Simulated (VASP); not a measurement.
Calculation: PBE GGA, VASP's PBE PAW potentials (set 64) (plane waves; VASP).

VASP input:

**POSCAR**
```
Rh(111) slab
2.7080520
  1.0000000040   0.0000000000   0.0000000000
 -0.5000000020   0.8660252375   0.0000000000
  0.0000000000   0.0000000000  11.2978970349
Rh
7
direct
  0.0000000000   0.0000000000   0.2845933129
  0.6666670000   0.3333330000   0.3554737244
  0.3333330000   0.6666670000   0.4271792941
  0.0000000000   0.0000000000   0.5000000000
  0.6666670000   0.3333330000   0.5728207059
  0.3333330000   0.6666670000   0.6445262756
  0.0000000000   0.0000000000   0.7154066871
```

### INCAR
```
SYSTEM = Rh(111) slab
PREC = Normal
ENCUT = 400
EDIFF = 1E-6
NELM = 100
ALGO = Normal
LREAL = .FALSE.
LASPH = .TRUE.
ISMEAR = 1
SIGMA = 0.1
GGA = PE
LMAXMIX = 4
LWAVE = .FALSE.
LCHARG = .FALSE.
NELMIN = 4
LDIPOL = .TRUE.
IDIPOL = 3
DIPOL = 0.5 0.5 0.5
LVHAR = .TRUE.
LORBIT = 11
```

**KPOINTS**
```
Automatic
0
G
  12 12 1
0 0 0
```

POTCAR, in this order: Rh_pv (PBE.64 set). Program: vasp_std. Read from the step before: WAVECAR.

Output

### OUTCAR
```
 ion  position               nearest neighbor table
   1  0.000  0.000  0.285-   2 2.67   2 2.67   2 2.67
   2  0.667  0.333  0.355-   1 2.67   1 2.67   1 2.67   3 2.69   3 2.69   3 2.69
   3  0.333  0.667  0.427-   2 2.69   2 2.69   2 2.69   4 2.72   4 2.72   4 2.72
   4  0.000  0.000  0.500-   3 2.72   5 2.72   3 2.72   5 2.72   5 2.72   3 2.72
   5  0.667  0.333  0.573-   6 2.69   6 2.69   6 2.69   4 2.72   4 2.72   4 2.72
   6  0.333  0.667  0.645-   7 2.67   7 2.67   7 2.67   5 2.69   5 2.69   5 2.69
   7  0.000  0.000  0.715-   6 2.67   6 2.67   6 2.67
  LATTYP: Found a hexagonal cell.
 ALAT       =     2.7080520107
 C/A-ratio  =    11.2978969902
 Subroutine PRICEL returns:
 Original cell was already a primitive cell.
 Subroutine GETGRP returns: Found 12 space group operations
The static configuration has the point symmetry D_3d.
The dynamic configuration has the point symmetry D_3d.
 Subroutine INISYM returns: Found 12 space group operations
 Subroutine IBZKPT returns following result:
 Found     19 irreducible k-points:

 Following reciprocal coordinates:
            Coordinates               Weight
  0.000000  0.000000  0.000000      1.000000
  0.083333  0.000000  0.000000      6.000000
  0.166667  0.000000  0.000000      6.000000
  0.250000  0.000000  0.000000      6.000000
  0.333333  0.000000  0.000000      6.000000
  0.416667  0.000000  0.000000      6.000000
  0.500000  0.000000  0.000000      3.000000
  0.083333  0.083333  0.000000      6.000000
  0.166667  0.083333  0.000000     12.000000
  0.250000  0.083333  0.000000     12.000000
  0.333333  0.083333  0.000000     12.000000
  0.416667  0.083333  0.000000     12.000000
  0.166667  0.166667  0.000000      6.000000
  0.250000  0.166667  0.000000     12.000000
  0.333333  0.166667  0.000000     12.000000
  0.416667  0.166667  0.000000      6.000000
  0.250000  0.250000  0.000000      6.000000
  0.333333  0.250000  0.000000     12.000000
  0.333333  0.333333  0.000000      2.000000
   k-points           NKPTS =     19   k-points in BZ     NKDIM =     19   number of bands    NBANDS=     63
   number of dos      NEDOS =    301   number of ions     NIONS =      7
   total plane-waves  NPLWV =  29400
   dimension x,y,z NGX =    14 NGY =   14 NGZ =  150
   dimension x,y,z NGXF=    28 NGYF=   28 NGZF=  300
   ions per type =               7
   PREC   = normal    normal or accurate (medium, high low for compatibility)
   ISTART =      1    job   : 0-new  1-cont  2-samecut
   ICHARG =      0    charge: 1-file 2-atom 10-const
   ISPIN  =      1    spin polarized calculation?
   LNONCOLLINEAR =      F non collinear calculations
   LSORBIT =      F    spin-orbit coupling
   INIWAV =      1    electr: 0-lowe 1-rand  2-diag
   ENCUT  =  400.0 eV  29.40 Ry    5.42 a.u.   4.42  4.42 49.89*2*pi/ulx,y,z
   NELM   =    100;   NELMIN=  4; NELMDL=  0     # of ELM steps
   EDIFF  = 0.1E-05   stopping-criterion for ELM
   LREAL  =      F    real-space projection
   NLSPLINE    = F    spline interpolate recip. space projectors
   LMAXMIX     =    4 max onsite mixed and CHGCAR
   VOSKOWN=      0    Vosko Wilk Nusair interpolation
   EDIFFG = 0.1E-04   stopping-criterion for IOM
   NSW    =      0    number of steps for IOM
   NBLOCK =      1;   KBLOCK =      1    inner block; outer block
   IBRION =     -1    ionic relax: 0-MD 1-quasi-New 2-CG
   NFREE  =      0    steps in history (QN), initial steepest desc. (CG)
   ISIF   =      2    stress and relaxation
   ISYM   =      2    0-nonsym 1-usesym 2-fastsym
   TEIN   =    0.0    initial temperature
   TEBEG  =    0.0;   TEEND  =   0.0 temperature during run
   SMASS  =  -3.00    Nose mass-parameter (am)
   PSTRESS=    0.0 pullay stress
   NELECT =     105.0000    total number of electrons
   EFERMI =   0.00;   METHOD = LEGACY
   ISMEAR =     1;   SIGMA  =   0.10  broadening in eV -4-tet -1-fermi 0-gaus
...
```

File OSZICAR:
```
       N       E                     dE             d eps       ncg     rms          rms(c)
DAV:   1    -0.491905731633E+02   -0.49191E+02   -0.60035E-03  2888   0.359E-01    0.428E-01
DAV:   2    -0.495255054811E+02   -0.33493E+00   -0.13088E+00  2927   0.576E+00    0.635E+00
DAV:   3    -0.491882890233E+02    0.33722E+00   -0.12526E+00  2984   0.476E+00    0.137E-01
DAV:   4    -0.491890016407E+02   -0.71262E-03   -0.45603E-03  2558   0.339E-01    0.943E-02
DAV:   5    -0.491889730986E+02    0.28542E-04   -0.55698E-04  2642   0.214E-01    0.576E-02
DAV:   6    -0.491889651134E+02    0.79852E-05   -0.16750E-04  2611   0.104E-01    0.391E-02
DAV:   7    -0.491889535293E+02    0.11584E-04   -0.48560E-05  2674   0.642E-02    0.194E-02
DAV:   8    -0.491889517779E+02    0.17514E-05   -0.29948E-05  2069   0.294E-02    0.135E-02
DAV:   9    -0.491889514107E+02    0.36719E-06   -0.20977E-06  1518   0.844E-03
   1 F= -.49188951E+02 E0= -.49188966E+02  d E =0.445140E-04
```

File OUTCAR:
```
------------------------ aborting loop because EDIFF is reached ----------------------------------------
  FORCE on cell =-STRESS in cart. coord.  units (eV):
  Direction    XX          YY          ZZ          XY          YZ          ZX
  --------------------------------------------------------------------------------------
  Total       -2.9482945     -2.9482933     -1.1312905      0.0000000      0.0000000     -0.0000000
  in kB      -24.3098500    -24.3098405     -9.3279361      0.0000000      0.0000000     -0.0000000
  external PRESSURE =     -19.3158755 kB  Pullay stress =       0.0000000 kB
  volume of cell :      194.31
      direct lattice vectors                 reciprocal lattice vectors
     2.708052011  0.000000000  0.000000000     0.369269126  0.213197671  0.000000000
    -1.354026005  2.345241376  0.000000000     0.000000000  0.426395343  0.000000000
     0.000000000  0.000000000 30.595292661     0.000000000  0.000000000  0.032684767
 POSITION                                       TOTAL-FORCE (eV/Angst)
 -----------------------------------------------------------------------------------
      0.00000      0.00000      8.70722         0.000000     -0.000000      0.016820
      1.35403      0.78175     10.87582        -0.000000      0.000000      0.000419
     -0.00000      1.56350     13.06968         0.000000     -0.000000      0.019568
      0.00000      0.00000     15.29765         0.000000      0.000000      0.000000
      1.35403      0.78175     17.52562        -0.000000      0.000000     -0.019568
     -0.00000      1.56350     19.71947         0.000000      0.000000     -0.000419
      0.00000      0.00000     21.88808         0.000000      0.000000     -0.016820
 -----------------------------------------------------------------------------------
    total drift:                               -0.000000      0.000000      0.000000
  FREE ENERGIE OF THE ION-ELECTRON SYSTEM (eV)
  ---------------------------------------------------
  free  energy   TOTEN  =       -49.1889514107 eV

  energy  without entropy=      -49.1889959247  energy(sigma->0) =      -49.18896625

 total charge

# of ion       s       p       d       tot
------------------------------------------
    1        0.393   6.212   7.078  13.683
    2        0.405   6.295   7.052  13.752
    3        0.405   6.289   7.056  13.749
    4        0.402   6.284   7.057  13.743
    5        0.405   6.289   7.056  13.749
    6        0.405   6.295   7.052  13.752
    7        0.393   6.212   7.078  13.683
--------------------------------------------------
tot          2.807  43.876  49.429  96.111
```
(Selected blocks of OUTCAR.)

The cell is a thin slab with vacuum, built from Rh (fcc): (111) face.
